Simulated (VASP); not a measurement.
# Ge3P4 (P1) in VASP: relaxation of cell and atoms with PBE

Aim: the relaxation of cell and atoms of Ge3P4 with PBE.

Everything below comes from runs of VASP 6.6.1. Logs are shortened: lines on timing, memory, paths and dates and some standing lists are left out, and cuts for length are marked.

**1. Starting point**

The typed cell holds 14 atoms: a = 6.522 Å, b = 6.407 Å, c = 12.849 Å, α = 131.64°, β = 131.20°, γ = 71.39°.

The cell was built by a generator and needn't be a form met in nature.

**2. Relaxation of cell and atoms, PBE**

Contents of INCAR:

```
ALGO     = Fast           # electronic algorithm
EDIFF    = 1E-5           # SCF threshold, eV
EDIFFG   = -0.03          # ionic threshold
ENCUT    = 520            # plane-wave cutoff, eV
GGA      = PE             # functional
IBRION   = 2              # ionic algorithm
ISIF     = 3              # what is computed and relaxed
ISMEAR   = 0              # smearing method
ISYM     = 0            
KPAR     = 8            
LASPH    = True           # aspherical terms in the spheres
LCHARG   = False          # write CHGCAR
LREAL    = Auto         
LWAVE    = False          # write WAVECAR
NELM     = 80             # most SCF steps
NSW      = 110            # ionic steps
PREC     = Normal         # precision mode
SIGMA    = 0.15           # smearing width, eV
```

Contents of KPOINTS:

```
k-points
0
Gamma
  5 5 5
```

Contents of POSCAR:

```
Ge3P4
1.0
   -2.6707459400      2.7336794600      5.2849965200
    2.6167933500     -2.6466480100      5.2146669200
    5.2771735000      5.2289776300    -10.4831621100
Ge P
6 8
Direct
    0.2944530000      0.7482675100      0.2548056700
    0.2239396300      0.7860515800      0.7624775600
    0.7176011300      0.2517934700      0.2373204700
    0.7619410500      0.2397464500      0.7542843000
    0.5258285300      0.4948576600      0.0029055400
    0.4874326700      0.5185984000      0.5063870700
    0.8817493000      0.3552523000      0.0167118300
    0.8986434900      0.3682522300      0.5140255100
    0.3164196900      0.8496468200      0.9803012900
    0.3543411000      0.9138072300      0.5158388600
    0.7022396500      0.6721272500      0.2946683500
    0.6572229700      0.6502203000      0.7659029500
    0.1238048500      0.1271103800      0.2457362400
    0.1195333200      0.0911733100      0.6996836600
```

Potentials or basis: VASP PAW PBE potentials, release 64 (Ge_d, P).

On the command line:

```sh
$ cat potpaw_PBE.64/Ge_d/POTCAR potpaw_PBE.64/P/POTCAR > POTCAR
$ mpirun -np 8 vasp_std > vasp.out
```

OUTCAR:

```text
EDIFF = 1E-5
   EDIFFG = -0.03
   ENCUT = 520
   GGA = PE
   IBRION = 2
   ISIF = 3
   ISMEAR = 0
   ISYM = 0
   LASPH = True
   LREAL = Auto
   NELM = 80
   NSW = 110
   PREC = Normal

 ion  position               nearest neighbor table
   1  0.294  0.748  0.255-  11 2.30  13 2.37   7 2.49  10 2.52
   2  0.224  0.786  0.762-   9 2.19   8 2.28  14 2.34  12 2.66
   3  0.718  0.252  0.237-  11 2.26   9 2.45  13 2.46   8 2.47
   4  0.762  0.240  0.754-  10 2.26  12 2.42   7 2.47  14 2.59
   5  0.526  0.495  0.003-   7 2.14   9 2.34  11 2.48  14 2.50
   6  0.487  0.519  0.506-  12 2.25  13 2.30  10 2.35   8 2.50
   7  0.882  0.355  0.017-   5 2.14   4 2.47   1 2.49
   8  0.899  0.368  0.514-   2 2.28   3 2.47   6 2.50
   9  0.316  0.850  0.980-   2 2.19   5 2.34   3 2.45
  10  0.354  0.914  0.516-   4 2.26   6 2.35   1 2.52
  11  0.702  0.672  0.295-   3 2.26   1 2.30   5 2.48
  12  0.657  0.650  0.766-   6 2.25   4 2.42   2 2.66
  13  0.124  0.127  0.246-   6 2.30   1 2.37   3 2.46
  14  0.120  0.091  0.700-   2 2.34   5 2.50   4 2.59

IMPORTANT INFORMATION: All symmetrisations will be switched off!
NOSYMM: (Re-)initialisation of all symmetry stuff for point group C_1.

----------------------------------------------------------------------------------------

                                     Primitive cell

  volume of cell :     295.0721

  direct lattice vectors                    reciprocal lattice vectors
    -2.670745940  2.733679460  5.284996520     0.001619480  0.186228957  0.093705823
     2.616793350 -2.646648010  5.214666920     0.190776193  0.000366077  0.096218418
     5.277173500  5.228977630-10.483162110     0.095714751  0.094067834 -0.000287895

  length of vectors
     6.522045345  6.406645317 12.848636310     0.208481722  0.213667204  0.134201915

  position of ions in fractional coordinates (direct lattice)
     0.294453000  0.748267510  0.254805670
     0.223939630  0.786051580  0.762477560
     0.717601130  0.251793470  0.237320470
     0.761941050  0.239746450  0.754284300
     0.525828530  0.494857660  0.002905540
     0.487432670  0.518598400  0.506387070
     0.881749300  0.355252300  0.016711830
     0.898643490  0.368252230  0.514025510
     0.316419690  0.849646820  0.980301290
     0.354341100  0.913807230  0.515838860
     0.702239650  0.672127250  0.294668350
     0.657222970  0.650220300  0.765902950
     0.123804850  0.127110380  0.245736240
     0.119533320  0.091173310  0.699683660

  ion indices of the primitive-cell ions
   primitive index   ion index
                 1           1
                 2           2
                 3           3
                 4           4
                 5           5
                 6           6
                 7           7
                 8           8
                 9           9
                10          10
[... 105 lines left out ...]
   LEPSILON=     F    determine dielectric tensor
   LRPA    =     F    only Hartree local field effects (RPA)
 conjugate gradient relaxation of ions
 non-spin polarized calculation
 RMM-DIIS sequential band-by-band and
 Gauss-broadening in eV      SIGMA  =   0.15
  energy-cutoff  :      520.00
  volume of cell :      295.07
 maximum number of plane-waves:      7978
   NGX = 25   NGY = 23   NGZ = 47

--------------------------------------- Ionic step        1  -------------------------------------------

 number of electron     123.9999982 magnetization

 Free energy of the ion-electron system (eV)
  ---------------------------------------------------
  ext. energy  EPLUGINS =         0.00000000
  ---------------------------------------------------
  free energy    TOTEN  =       -67.59451160 eV

  energy without entropy =      -67.57653892  energy(sigma->0) =      -67.58552526

------------------------ aborting loop because EDIFF is reached ----------------------------------------

  FORCE on cell =-STRESS in cart. coord.  units (eV):
  Direction    XX          YY          ZZ          XY          YZ          ZX
  --------------------------------------------------------------------------------------
  -------------------------------------------------------------------------------------
  Total        3.5939913      0.8271385      2.5297352     -0.5073655     -1.4900414      2.0498373
  in kB       19.5145908      4.4911818     13.7359115     -2.7548840     -8.0906004     11.1301707
  external PRESSURE =      12.5805614 kB  Pullay stress =       0.0000000 kB
[... 125 lines left out ...]
  FREE ENERGIE OF THE ION-ELECTRON SYSTEM (eV)
  ---------------------------------------------------
  free  energy   TOTEN  =       -69.1582978979 eV

  energy  without entropy=      -69.1501704461  energy(sigma->0) =      -69.15423417

[... ionic steps 4 to 36 ...]

--------------------------------------- Ionic step       37  -------------------------------------------

 number of electron     123.9999996 magnetization

------------------------ aborting loop because EDIFF is reached ----------------------------------------
[... 91 lines left out ...]
--------------------------------------- Ionic step       39  -------------------------------------------

 number of electron     123.9999995 magnetization

 Free energy of the ion-electron system (eV)
  ---------------------------------------------------
  ext. energy  EPLUGINS =         0.00000000
  ---------------------------------------------------
  free energy    TOTEN  =       -69.65597040 eV

  energy without entropy =      -69.65056130  energy(sigma->0) =      -69.65326585

 E-fermi :   5.4810     XC(G=0):  -9.8374

 val. band max:        5.4009374073   @ k =   0.0000   0.0000   0.0000
 cond. band min:       5.5542177150   @ k =   0.4000   0.4000   0.2000
 fundamental gap:      0.1532803076
 Fermi energy:         5.4809685243

 k-point     1 :       0.0000    0.0000    0.0000
  band No.  band energies     occupation
      1     -19.6107      2.00000
      2     -19.6101      2.00000
      3     -19.6094      2.00000
      4     -19.6076      2.00000
      5     -19.6058      2.00000
      6     -19.6031      2.00000
[... 1837 lines left out ...]
     73       9.0816      0.00000
     74       9.1990      0.00000

 [... further k-points ...]

------------------------ aborting loop because EDIFF is reached ----------------------------------------

  FORCE on cell =-STRESS in cart. coord.  units (eV):
  Direction    XX          YY          ZZ          XY          YZ          ZX
  --------------------------------------------------------------------------------------
  -------------------------------------------------------------------------------------
  Total       -0.2082937     -0.1746254     -0.1794239     -0.0004365      0.0390890     -0.0544450
  in kB       -1.1360984     -0.9524612     -0.9786335     -0.0023808      0.2132035     -0.2969599
  external PRESSURE =      -1.0223977 kB  Pullay stress =       0.0000000 kB
[... 29 lines left out ...]
  FREE ENERGIE OF THE ION-ELECTRON SYSTEM (eV)
  ---------------------------------------------------
  free  energy   TOTEN  =       -69.6559703951 eV

  energy  without entropy=      -69.6505613024  energy(sigma->0) =      -69.65326585

 reached required accuracy - stopping structural energy minimisation
```

OSZICAR:

```text
N       E                     dE             d eps       ncg     rms          rms(c)
DAV:   1     0.162605950598E+04    0.16261E+04   -0.53088E+04 12260   0.349E+03
DAV:   2     0.278248505489E+03   -0.13478E+04   -0.12957E+04  9324   0.108E+03
[... 320 lines left out ...]
  38 F= -.69655596E+02 E0= -.69652884E+02  d E =-.775473E-03
       N       E                     dE             d eps       ncg     rms          rms(c)
DAV:   1    -0.696559237954E+02   -0.33057E-03   -0.77307E-02 11534   0.120E+00    0.818E-02
RMM:   2    -0.696559661463E+02   -0.42351E-04   -0.13633E-03 11349   0.237E-01    0.444E-02
RMM:   3    -0.696559641095E+02    0.20367E-05   -0.46580E-04 12739   0.115E-01    0.142E-02
RMM:   4    -0.696559703951E+02   -0.62855E-05   -0.80510E-05 10264   0.479E-02
  39 F= -.69655970E+02 E0= -.69653266E+02  d E =-.374793E-03
```

CONTCAR:

```text
Ge3P4
   1.00000000000000
    -2.6368033956837857    2.6368941936910155    5.2825110021390387
     2.6362169297762867   -2.6347222310745111    5.2832275599482896
     5.2737545171739502    5.2709397238810487  -10.5655116009451913
  Ge              P
     6     8
Direct
     0.2566393321450078    0.7573273083541492    0.2545218791499748
[... 17 lines left out ...]
  0.00000000E+00  0.00000000E+00  0.00000000E+00
  0.00000000E+00  0.00000000E+00  0.00000000E+00
  0.00000000E+00  0.00000000E+00  0.00000000E+00
  0.00000000E+00  0.00000000E+00  0.00000000E+00
  0.00000000E+00  0.00000000E+00  0.00000000E+00
  0.00000000E+00  0.00000000E+00  0.00000000E+00
  0.00000000E+00  0.00000000E+00  0.00000000E+00
  0.00000000E+00  0.00000000E+00  0.00000000E+00
  0.00000000E+00  0.00000000E+00  0.00000000E+00
  0.00000000E+00  0.00000000E+00  0.00000000E+00
  0.00000000E+00  0.00000000E+00  0.00000000E+00
```

Run time: 32 min. Hardware: 8 MPI ranks of AMD EPYC 9R45 (Zen 5), shared host; peak memory 0.94 GiB.

Results:

```
Free energy                            : -69.6560 eV
Relaxed volume                         : 20.98 Å³/atom
Relaxed cell                           : a = 6.466 Å, b = 6.466 Å, c = 12.932 Å, α = 131.87°, β = 131.88°, γ = 70.42°
Space group after relaxing (to 0.05 Å) : Ama2 (No. 40)
Energy gained by relaxing              : 147.2 meV/atom
Ionic steps                            : 39
Pressure after relaxing                : -0.1 GPa
Largest force after relaxing           : 0.029 eV/Å
Band gap on the k mesh                 : 0.15 eV, indirect (least direct gap 0.40 eV)
```

Forces on the atoms (eV/Å):
```
Ge  -0.003 -0.006 -0.010
Ge   0.004 -0.012  0.026
Ge   0.014 -0.002 -0.003
Ge   0.005 -0.002 -0.012
Ge   0.016 -0.018  0.014
Ge  -0.013  0.010  0.002
P    0.016  0.001 -0.007
P   -0.005  0.012  0.016
P   -0.001  0.003  0.007
P   -0.005 -0.013 -0.012
P   -0.007 -0.009 -0.002
P   -0.005  0.005 -0.014
P   -0.014  0.010 -0.002
P   -0.001  0.019 -0.002
```

The path:
```tsv
step	energy change (eV)	largest force (eV/Å)	pressure (GPa)	volume (Å³)
1	0.0000	3.6256	1.26	295.07
2	-1.5383	1.2913	-2.13	302.17
3	-1.5638	1.2103	-2.41	303.37
4	-1.8454	0.5795	-1.20	290.21
5	-1.8114	0.7824	0.89	286.91
6	-1.8366	0.6378	1.75	288.80
7	-1.8427	0.5951	0.35	289.62
8	-1.9488	0.3552	0.98	288.86
9	-1.9599	0.3768	1.12	288.48
10	-2.0016	0.3404	-0.53	295.03
11	-2.0026	0.3403	-0.50	294.28
12	-2.0257	0.1625	-0.14	293.29
13	-2.0276	0.2062	-0.05	292.94
14	-2.0379	0.1271	-0.17	292.25
15	-2.0394	0.1685	0.06	291.56
16	-2.0451	0.1481	0.43	291.31
17	-2.0459	0.1993	0.76	290.71
18	-2.0479	0.1723	0.70	291.01
19	-2.0534	0.1313	0.17	292.10
20	-2.0544	0.1175	0.09	292.43
21	-2.0555	0.1254	0.23	293.09
22	-2.0541	0.1774	-0.56	294.41
23	-2.0556	0.1379	-0.26	293.40
24	-2.0556	0.1319	0.14	293.24
25	-2.0556	0.1347	0.01	293.32
26	-2.0578	0.0838	-0.03	293.50
27	-2.0590	0.0474	-0.07	293.67
28	-2.0583	0.0969	-0.02	294.03
29	-2.0592	0.0495	-0.09	293.79
30	-2.0599	0.0452	0.03	293.57
31	-2.0601	0.0453	0.03	293.47
32	-2.0603	0.0492	0.09	293.28
33	-2.0608	0.0405	-0.03	293.47
34	-2.0610	0.0319	-0.07	293.66
35	-2.0609	0.0563	-0.18	294.03
36	-2.0611	0.0393	-0.04	293.74
37	-2.0611	0.0447	-0.15	293.89
38	-2.0611	0.0430	-0.06	293.80
39	-2.0615	0.0288	-0.10	293.75
```

Final structure:
```
Ge P
1.0
    -2.63680    2.63689    5.28251
     2.63622   -2.63472    5.28323
     5.27375    5.27094  -10.56551
Ge P
6 8
Cartesian
  2.6621 0.0230 2.6677
  5.2877 2.6533 -2.6479
  0.0169 2.6519 2.6368
  2.6590 5.2970 -2.6107
  0.0004 0.0333 5.2929
  2.6740 2.6419 0.0115
  -1.4460 1.4909 6.4876
  1.2007 4.1026 1.1668
  1.4670 -1.4341 6.4516
  4.1293 1.1953 1.2061
  1.4681 1.4840 4.1173
  4.1261 4.1064 -1.1627
  1.2096 1.1884 -1.1636
  3.8205 3.8361 -6.4453
```

Caveat: an odd mesh through Γ misses points on the zone boundary, where band edges often lie.
